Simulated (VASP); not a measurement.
# Ti12H (a cell with a defect) in VASP: notebook, part 2 of 3

VASP 6.6.1.

### 3 Single point, PBE

File INCAR:

```
SYSTEM = Ti12H
  ALGO = Normal
  EDIFF = 1E-7
  ENCUT = 520
  GGA = PE
  ISIF = 2
  ISMEAR = -1
  LASPH = .TRUE.
  LCHARG = .TRUE.
  LELF = .TRUE.
  LREAL = .FALSE.
  LVHAR = .TRUE.
  LWAVE = .FALSE.
  NBANDS = 84
  NELM = 80
  PREC = Accurate
  SIGMA = 0.15
```

File KPOINTS:

```
k-points
0
G
  4 3 5
  0 0 0
```

File POSCAR:

```
Ti12H
1.0
    5.9000000000      0.0000000000      0.0000000000
   -4.4250000000      7.6643250000      0.0000000000
    0.0000000000      0.0000000000      4.6846000000
Ti H
12 1
Direct
    0.0007827404      0.0016373262      0.0027530632
    0.1670072134      0.2222911998      0.4985798147
   -0.0023725251      0.3318373112     -0.0021572813
    0.1619907059      0.5490782293      0.5042362208
   -0.0140091964      0.6616184726     -0.0024002049
    0.1634609095      0.8926111562      0.5064139948
    0.5054451351      0.0078441350     -0.0006226786
    0.6673308428      0.2238741181      0.4972428809
    0.5012467044      0.3342080353     -0.0070514025
    0.6638979238      0.5523583616      0.4969013363
    0.5060923948      0.6620425152     -0.0023306152
    0.6751254294      0.8928619285      0.5063800538
    0.3328746842      0.7773574320      0.3746492764
```

Potentials or basis: VASP PAW PBE potentials, release 64 (Ti_sv, H).

Run with:

```sh
> cat potpaw_PBE.64/Ti_sv/POTCAR potpaw_PBE.64/H/POTCAR > POTCAR
> mpirun -np 1 vasp_std > vasp.out
```

OUTCAR:

```text
SYSTEM = Ti12H
   EDIFF = 1E-7
   ENCUT = 520
   GGA = PE
   ISIF = 2
   ISMEAR = -1
   LASPH = .TRUE.
   LREAL = .FALSE.
   NELM = 80
   PREC = Accurate

 ion  position               nearest neighbor table
   1  0.001  0.002  0.003-  12 2.86   6 2.86   2 2.87  12 2.89   6 2.89   2 2.90
   2  0.167  0.222  0.499-   1 2.87   9 2.88   3 2.89   3 2.90   1 2.90   4 2.91   6 2.91  12 2.91
                             9 2.92
   3  0.998  0.332  0.998-   4 2.85   8 2.88   7 2.89   8 2.89   2 2.89   4 2.90   2 2.90
   4  0.162  0.549  0.504-  13 1.85   3 2.85   3 2.90   8 2.90  11 2.90   5 2.91   2 2.91
   5  0.986  0.662  0.998-  11 2.83  10 2.86  10 2.87   9 2.88   6 2.90   4 2.91
   6  0.163  0.893  0.506-  13 1.85   1 2.86  12 2.88   1 2.89   7 2.90   5 2.90   2 2.91
   7  0.505  0.008  0.999-   8 2.86   8 2.88   3 2.89   6 2.90  12 2.90   9 2.90
   8  0.667  0.224  0.497-   7 2.86   9 2.87   7 2.88   3 2.88   3 2.89   4 2.90   9 2.91  10 2.92

   9  0.501  0.334  0.993-  10 2.86   8 2.87   2 2.88   5 2.88  11 2.89  10 2.89   7 2.90   8 2.91
                             2 2.92
  10  0.664  0.552  0.497-   5 2.86  11 2.86   9 2.86   5 2.87  11 2.87   9 2.89   8 2.92
  11  0.506  0.662  0.998-   5 2.83  10 2.86  10 2.87   9 2.89  12 2.90   4 2.90
  12  0.675  0.893  0.506-  13 1.85   1 2.86   6 2.88   1 2.89   7 2.90  11 2.90   2 2.91
  13  0.333  0.777  0.375-   4 1.85  12 1.85   6 1.85

  LATTYP: Found a simple monoclinic cell.
 ALAT       =     5.9000000000
 B/A-ratio  =     0.7940000000
 C/A-ratio  =     1.3228756849
 COS(beta)  =    -0.1889822323

  Lattice vectors:

 A1 = (   5.9000000000,   0.0000000000,   0.0000000000)
 A2 = (   0.0000000000,   0.0000000000,   4.6846000000)
 A3 = (  -1.4750000000,  -7.6643250000,   0.0000000000)

Analysis of symmetry for initial positions (statically):
=====================================================================
 Subroutine PRICEL returns:
 Original cell was already a primitive cell.

 Routine SETGRP: Setting up the symmetry group for a
 simple monoclinic supercell.

 Subroutine GETGRP returns: Found  1 space group operations
 (whereof  1 operations were pure point group operations)
 out of a pool of  4 trial point group operations.

The static configuration has the point symmetry C_1 .

Analysis of symmetry for dynamics (positions and initial velocities):
=====================================================================
 Subroutine PRICEL returns:
 Original cell was already a primitive cell.

 Routine SETGRP: Setting up the symmetry group for a
 simple monoclinic supercell.

 Subroutine GETGRP returns: Found  1 space group operations
 (whereof  1 operations were pure point group operations)
 out of a pool of  4 trial point group operations.

The dynamic configuration has the point symmetry C_1 .

 Subroutine INISYM returns: Found  1 space group operations
 (whereof  1 operations are pure point group operations),
 and found     1 'primitive' translations

----------------------------------------------------------------------------------------

[... 96 lines left out ...]
   k-points           NKPTS =     31   k-points in BZ     NKDIM =     31   number of bands    NBANDS=     84
   number of dos      NEDOS =    301   number of ions     NIONS =     13
   total plane-waves  NPLWV = 120960
   dimension x,y,z NGX =    48 NGY =   70 NGZ =   36
   dimension x,y,z NGXF=    96 NGYF=  140 NGZF=   72
   ions per type =              12   1
   NGX,Y,Z   is equivalent  to a cutoff of  13.53, 13.15, 12.78 a.u.
   NGXF,Y,Z  is equivalent  to a cutoff of  27.05, 26.30, 25.55 a.u.
 SYSTEM =  Ti12H
   PREC   = accura    normal or accurate (medium, high low for compatibility)
   ISTART =      0    job   : 0-new  1-cont  2-samecut
   ICHARG =      2    charge: 1-file 2-atom 10-const
   ISPIN  =      1    spin polarized calculation?
   LNONCOLLINEAR =      F non collinear calculations
   LSORBIT =      F    spin-orbit coupling
   LASPH  =      T    aspherical Exc in radial PAW
   ENCUT  =  520.0 eV  38.22 Ry    6.18 a.u.  10.97 16.46  8.71*2*pi/ulx,y,z
   NELM   =     80;   NELMIN=  2; NELMDL= -5     # of ELM steps
   EDIFF  = 0.1E-06   stopping-criterion for ELM
   LREAL  =      F    real-space projection
   EDIFFG = 0.1E-05   stopping-criterion for IOM
   NSW    =      0    number of steps for IOM
   IBRION =     -1    ionic relax: 0-MD 1-quasi-New 2-CG
   NFREE  =      0    steps in history (QN), initial steepest desc. (CG)
   ISIF   =      2    stress and relaxation
   ISYM   =      2    0-nonsym 1-usesym 2-fastsym
   POTIM  = 0.5000    time-step for ionic-motion
   TEBEG  =    0.0;   TEEND  =   0.0 temperature during run
   PSTRESS=    0.0 pullay stress
   NELECT =     145.0000    total number of electrons
   NUPDOWN=      -1.0000    fix difference up-down
   EMIN   =  10.00;   EMAX   =-10.00  energy-range for DOS
   EFERMI =   0.00;   METHOD = LEGACY
   ISMEAR =    -1;   SIGMA  =   0.15  broadening in eV -4-tet -1-fermi 0-gaus
   EFERMI_NEDOS =   21; number of points for ismear=-14 and -15
   IALGO  =     38    algorithm
   IMIX   =      4    mixing-type and parameters
     AMIX     =   0.40;   BMIX     =  1.00
     AMIX_MAG =   1.60;   BMIX_MAG =  1.00
  volume/ion in A,a.u.               =      16.30       109.96
  Fermi-wavevector in a.u.,A,eV,Ry     =   1.442773  2.726446 28.321806  2.081594
  Thomas-Fermi vector in A             =   2.561256
   LORBIT       =      0    0 simple, 1 ext, 2 COOP (PROOUT), +10 PAW based schemes
   GGA     = PE    functional components
   LHFCALC =     F    Hartree Fock is set to
   AEXX    =    0.0000 exact exchange contribution
   IVDW    =     0    specifies the selected vdW correction
   LEPSILON=     F    determine dielectric tensor
   LRPA    =     F    only Hartree local field effects (RPA)
 non-spin polarized calculation
  energy-cutoff  :      520.00
  volume of cell :      211.84
 maximum number of plane-waves:      5724
 NGX is ok and might be reduce to    48
   NGX = 21   NGY = 33   NGZ = 17

 number of electron     145.0000003 magnetization

 Free energy of the ion-electron system (eV)
  ---------------------------------------------------
  ext. energy  EPLUGINS =         0.00000000
  ---------------------------------------------------
  free energy    TOTEN  =       -98.05873304 eV

  energy without entropy =      -96.85278055  energy(sigma->0) =      -97.45575680

 E-fermi :   8.1972     XC(G=0): -11.4699

 val. band max:        8.1916628540   @ k =   0.2500   0.0000   0.4000
 cond. band min:       8.1972653555   @ k =   0.2500   0.0000   0.0000
 fundamental gap:      0.0056025015
 Fermi energy:         8.1971771977

 k-point     1 :       0.0000    0.0000    0.0000
  band No.  band energies     occupation
      1     -48.6271      2.00000
      2     -48.5761      2.00000
      3     -48.5482      2.00000
      4     -48.5290      2.00000
      5     -48.5032      2.00000
      6     -48.4838      2.00000
[... 2077 lines left out ...]
     83       9.1174      0.00432
     84       9.1983      0.00252

 [... further k-points ...]

------------------------ aborting loop because EDIFF is reached ----------------------------------------

  FORCE on cell =-STRESS in cart. coord.  units (eV):
  Direction    XX          YY          ZZ          XY          YZ          ZX
  --------------------------------------------------------------------------------------
  -------------------------------------------------------------------------------------
  Total        0.2231302      0.3832171      0.0187775      0.0338498      0.0181200      0.0005832
  in kB        1.6876035      2.8983911      0.1420198      0.2560168      0.1370474      0.0044112
  external PRESSURE =       1.5760048 kB  Pullay stress =       0.0000000 kB

 VOLUME and BASIS-vectors are now :
 -----------------------------------------------------------------------------
  energy-cutoff  :      520.00
  volume of cell :      211.84
      direct lattice vectors                 reciprocal lattice vectors
     5.900000000  0.000000000  0.000000000     0.169491525  0.097855976  0.000000000
    -4.425000000  7.664325000  0.000000000     0.000000000  0.130474634  0.000000000
     0.000000000  0.000000000  4.684600000     0.000000000  0.000000000  0.213465397

 POSITION                                       TOTAL-FORCE (eV/Angst)
 -----------------------------------------------------------------------------------
     -0.00263      0.01255      0.01290         0.006860     -0.010585      0.103409
      0.00170      1.70371      2.33565        -0.000825      0.004336      0.062607
      4.41762      2.54331      4.67449         0.006595      0.001481      0.054018
     -1.47393      4.20831      2.36214         0.000230      0.013432      0.125595
      2.88968      5.07086      4.67336         0.021937      0.014115      0.040924
     -2.98539      6.84126      2.37235         0.002299     -0.014118      0.142339
      2.94742      0.06012      4.68168        -0.004785     -0.027922      0.064708
      2.94661      1.71584      2.32938         0.002414     -0.002108      0.046124
      1.47848      2.56148      4.65157        -0.010377      0.000522     -0.006835
      1.47281      4.23345      2.32778        -0.000220      0.007220      0.045637
      0.05641      5.07411      4.67368        -0.024898      0.013930      0.043495
      0.03233      6.84318      2.37219        -0.002005     -0.009996      0.141467
     -1.47585      5.95792      1.75508         0.002774      0.009694     -0.863488
 -----------------------------------------------------------------------------------
    total drift:                                0.000234      0.000038     -0.000181

  FREE ENERGIE OF THE ION-ELECTRON SYSTEM (eV)
  ---------------------------------------------------
  free  energy   TOTEN  =       -98.0587330407 eV

  energy  without entropy=      -96.8527805527  energy(sigma->0) =      -97.45575680
```

It took 65 min on 1 thread of Oxide Virtual Turin-like, shared host; peak memory 0.55 GiB.

What came out:

```
Free energy            : -98.0587 eV
Pressure               : 0.2 GPa
Largest force          : 0.864 eV/Å
Band gap on the k mesh : zero (an odd number of electrons rules out a gap without spin polarisation)
```

Forces in eV/Å, atoms in the order of the input:
```
Ti   0.007 -0.011  0.103
Ti  -0.001  0.004  0.063
Ti   0.007  0.001  0.054
Ti   0.000  0.013  0.126
Ti   0.022  0.014  0.041
Ti   0.002 -0.014  0.142
Ti  -0.005 -0.028  0.065
Ti   0.002 -0.002  0.046
Ti  -0.010  0.001 -0.007
Ti   0.000  0.007  0.046
Ti  -0.025  0.014  0.043
Ti  -0.002 -0.010  0.141
H    0.003  0.010 -0.863
```

Stress tensor (GPa, compression positive):
```
0.17 0.03 0.00
0.03 0.29 0.01
0.00 0.01 0.01
```

Caveat: the highest band is partly filled, so the run has too few bands.

### 4 Single point, PBE

File INCAR:

```
  ALGO = Normal
  EDIFF = 1E-6
  ENCUT = 520
  GGA = PE
  ISIF = 2
  ISMEAR = -1
  LASPH = True
  LCHARG = False
  LREAL = False
  LWAVE = False
  NBANDS = 84
  NELM = 80
  PREC = Accurate
  SIGMA = 0.15
```

File KPOINTS:

```
k-points
0
Gamma
  4 3 5
```

File POSCAR:

```
Ti12H
1.0
    5.9000000000      0.0000000000      0.0000000000
   -4.4250000000      7.6643250000      0.0000000000
    0.0000000000      0.0000000000      4.6846000000
Ti H
12 1
Direct
    0.0007700687      0.0015921820      0.0031392221
    0.1667743346      0.2221782088      0.4985381890
   -0.0024139074      0.3317898184     -0.0025620117
    0.1623617355      0.5495709015      0.5043470093
   -0.0129658468      0.6619689275     -0.0021660334
    0.1635922058      0.8923862180      0.5070317637
    0.5048073802      0.0070028346      0.0000717244
    0.6674400956      0.2238902969      0.4969897110
    0.5011535121      0.3341644568     -0.0081398625
    0.6639226665      0.5524586966      0.4965860479
    0.5055416247      0.6624051042     -0.0020868377
    0.6746227351      0.8925998049      0.5070031593
    0.3330276476      0.7775758465      0.3493177646
```

Potentials or basis: VASP PAW PBE potentials, release 64 (Ti_sv, H).

Run with:

```sh
> cat potpaw_PBE.64/Ti_sv/POTCAR potpaw_PBE.64/H/POTCAR > POTCAR
> mpirun -np 1 vasp_std > vasp.out
```

OUTCAR:

```text
EDIFF = 1E-6
   ENCUT = 520
   GGA = PE
   ISIF = 2
   ISMEAR = -1
   LASPH = True
   LREAL = False
   NELM = 80
   PREC = Accurate

 ion  position               nearest neighbor table
   1  0.001  0.002  0.003-  12 2.86   6 2.86   2 2.87  12 2.89   6 2.89   2 2.91
   2  0.167  0.222  0.499-   1 2.87   9 2.87   3 2.89   3 2.90   1 2.91   6 2.91  12 2.91   4 2.91

   3  0.998  0.332  0.997-   4 2.85   8 2.88   8 2.89   7 2.89   2 2.89   2 2.90   4 2.90
   4  0.162  0.550  0.504-  13 1.89   3 2.85   8 2.90  11 2.90   3 2.90   5 2.90   2 2.91
   5  0.987  0.662  0.998-  11 2.84  10 2.86  10 2.87   9 2.88   6 2.90   4 2.90
   6  0.164  0.892  0.507-  13 1.90   1 2.86  12 2.89   1 2.89   7 2.89   5 2.90   2 2.91
   7  0.505  0.007  0.000-   8 2.86   8 2.88   3 2.89   6 2.89  12 2.89   9 2.91
   8  0.667  0.224  0.497-   7 2.86   9 2.87   7 2.88   3 2.88   3 2.89   4 2.90   9 2.91  10 2.92

   9  0.501  0.334  0.992-  10 2.86   8 2.87   2 2.87   5 2.88  11 2.89  10 2.90   7 2.91   8 2.91

  10  0.664  0.552  0.497-   9 2.86   5 2.86  11 2.86   5 2.87  11 2.87   9 2.90   8 2.92
  11  0.506  0.662  0.998-   5 2.84  10 2.86  10 2.87   9 2.89  12 2.90   4 2.90
  12  0.675  0.893  0.507-  13 1.90   1 2.86   6 2.89   1 2.89   7 2.89  11 2.90   2 2.91
  13  0.333  0.778  0.349-   4 1.89  12 1.90   6 1.90

  LATTYP: Found a simple monoclinic cell.
 ALAT       =     5.9000000000
 B/A-ratio  =     0.7940000000
 C/A-ratio  =     1.3228756849
 COS(beta)  =    -0.1889822323

  Lattice vectors:

 A1 = (   5.9000000000,   0.0000000000,   0.0000000000)
 A2 = (   0.0000000000,   0.0000000000,   4.6846000000)
 A3 = (  -1.4750000000,  -7.6643250000,   0.0000000000)

Analysis of symmetry for initial positions (statically):
=====================================================================
 Subroutine PRICEL returns:
 Original cell was already a primitive cell.

 Routine SETGRP: Setting up the symmetry group for a
 simple monoclinic supercell.

 Subroutine GETGRP returns: Found  1 space group operations
[... 172 lines left out ...]
  volume of cell :      211.84
 maximum number of plane-waves:      5724
 NGX is ok and might be reduce to    48
   NGX = 21   NGY = 33   NGZ = 17

 number of electron     145.0000002 magnetization

 Free energy of the ion-electron system (eV)
  ---------------------------------------------------
  ext. energy  EPLUGINS =         0.00000000
  ---------------------------------------------------
  free energy    TOTEN  =       -98.16529920 eV

  energy without entropy =      -96.95112293  energy(sigma->0) =      -97.55821106

 E-fermi :   8.2048     XC(G=0): -11.4715

 val. band max:        8.1997974298   @ k =   0.0000  -0.3333   0.4000
 cond. band min:       8.2060501922   @ k =   0.5000  -0.3333   0.4000
 fundamental gap:      0.0062527624
 Fermi energy:         8.2048433429

 k-point     1 :       0.0000    0.0000    0.0000
  band No.  band energies     occupation
      1     -48.6232      2.00000
      2     -48.5703      2.00000
      3     -48.5431      2.00000
      4     -48.5254      2.00000
      5     -48.5038      2.00000
      6     -48.4844      2.00000
[... 2077 lines left out ...]
     83       9.1179      0.00453
     84       9.2034      0.00257

 [... further k-points ...]

------------------------ aborting loop because EDIFF is reached ----------------------------------------

  FORCE on cell =-STRESS in cart. coord.  units (eV):
  Direction    XX          YY          ZZ          XY          YZ          ZX
  --------------------------------------------------------------------------------------
  -------------------------------------------------------------------------------------
  Total       -0.0991871      0.0196543     -0.2555663      0.0359836      0.0283905      0.0008000
  in kB       -0.7501829      0.1486513     -1.9329282      0.2721550      0.2147266      0.0060509
  external PRESSURE =      -0.8448199 kB  Pullay stress =       0.0000000 kB

 VOLUME and BASIS-vectors are now :
 -----------------------------------------------------------------------------
  energy-cutoff  :      520.00
  volume of cell :      211.84
      direct lattice vectors                 reciprocal lattice vectors
     5.900000000  0.000000000  0.000000000     0.169491525  0.097855976  0.000000000
    -4.425000000  7.664325000  0.000000000     0.000000000  0.130474634  0.000000000
     0.000000000  0.000000000  4.684600000     0.000000000  0.000000000  0.213465397

 POSITION                                       TOTAL-FORCE (eV/Angst)
 -----------------------------------------------------------------------------------
     -0.00250      0.01220      0.01471         0.007175     -0.007820      0.096054
      0.00083      1.70285      2.33545        -0.002255      0.002391      0.062464
      4.41759      2.54294      4.67260         0.007356     -0.000304      0.052547
     -1.47392      4.21209      2.36266        -0.000047      0.020457      0.108376
      2.89429      5.07355      4.67445         0.037216      0.023620      0.059726
     -2.98362      6.83954      2.37524         0.005588     -0.017500      0.124923
      2.94738      0.05367      0.00034        -0.005477     -0.048656      0.085571
      2.94718      1.71597      2.32820         0.003718     -0.004747      0.052181
      1.47813      2.56115      4.64647        -0.011101     -0.003333     -0.001421
      1.47251      4.23422      2.32631         0.000344      0.012665      0.055096
      0.05155      5.07689      4.67482        -0.040205      0.021819      0.062930
      0.03052      6.84117      2.37511        -0.004719     -0.013668      0.124174
     -1.47591      5.95959      1.63641         0.002406      0.015076     -0.882622
 -----------------------------------------------------------------------------------
    total drift:                                0.000274     -0.000090     -0.000111

  FREE ENERGIE OF THE ION-ELECTRON SYSTEM (eV)
  ---------------------------------------------------
  free  energy   TOTEN  =       -98.1652991968 eV

  energy  without entropy=      -96.9511229253  energy(sigma->0) =      -97.55821106
```

OSZICAR:

```text
N       E                     dE             d eps       ncg     rms          rms(c)
DAV:   1     0.216607458581E+04    0.21661E+04   -0.71858E+04  5208   0.216E+03
DAV:   2     0.209667611200E+03   -0.19564E+04   -0.19277E+04  5208   0.687E+02
DAV:   3    -0.573181403035E+02   -0.26699E+03   -0.25587E+03  7776   0.217E+02
[... 37 lines left out ...]
DAV:  41    -0.981652947508E+02   -0.14444E-05   -0.14321E-05  2964   0.716E-05    0.294E-04
DAV:  42    -0.981652960449E+02   -0.12940E-05   -0.12860E-05  2964   0.622E-05    0.306E-04
DAV:  43    -0.981652972178E+02   -0.11729E-05   -0.11654E-05  2964   0.549E-05    0.317E-04
DAV:  44    -0.981652982521E+02   -0.10344E-05   -0.10284E-05  2948   0.509E-05    0.327E-04
DAV:  45    -0.981652991968E+02   -0.94467E-06   -0.93992E-06  2940   0.450E-05
   1 F= -.98165299E+02 E0= -.97558211E+02  d E =-.121418E+01
```

stdout:

```text
POSCAR found type information on POSCAR TiH
 POSCAR found :  2 types and      13 ions
 scaLAPACK will be used
 LDA part: xc-table for (Slater+PW92), standard interpolation
 POSCAR, INCAR and KPOINTS ok, starting setup
 FFT: planning ... GRIDC
[... 16 lines left out ...]
|     the parameter NBANDS in file INCAR to ensure that the highest band      |
|     is unoccupied at all k-points. It is always recommended to include      |
|     a few unoccupied bands to accelerate the convergence of                 |
|     molecular-dynamics runs (even for insulators or semiconductors),        |
|     since the presence of unoccupied bands improves wavefunction            |
|     prediction and helps to suppress 'band-crossings'.                      |
|                                                                             |
 -----------------------------------------------------------------------------
```

It took 42 min on 1 thread of Oxide Virtual Turin-like, shared host; peak memory 0.54 GiB.

What came out:

| Quantity | Value |
| --- | --- |
| Free energy | -98.1653 eV |
| Pressure | -0.1 GPa |
| Largest force | 0.883 eV/Å |
| Band gap on the k mesh | zero (an odd number of electrons rules out a gap without spin polarisation) |

Forces on the atoms (eV/Å):
```
Ti   0.007 -0.008  0.096
Ti  -0.002  0.002  0.062
Ti   0.007  0.000  0.053
Ti   0.000  0.020  0.108
Ti   0.037  0.024  0.060
Ti   0.006 -0.018  0.125
Ti  -0.005 -0.049  0.086
Ti   0.004 -0.005  0.052
Ti  -0.011 -0.003 -0.001
Ti   0.000  0.013  0.055
Ti  -0.040  0.022  0.063
Ti  -0.005 -0.014  0.124
H    0.002  0.015 -0.883
```

Stress tensor (GPa, compression positive):
```
-0.08  0.03  0.00
 0.03  0.01  0.02
 0.00  0.02 -0.19
```

Caveat: the highest band is partly filled, so the run has too few bands.

[end of part 2 of 3]
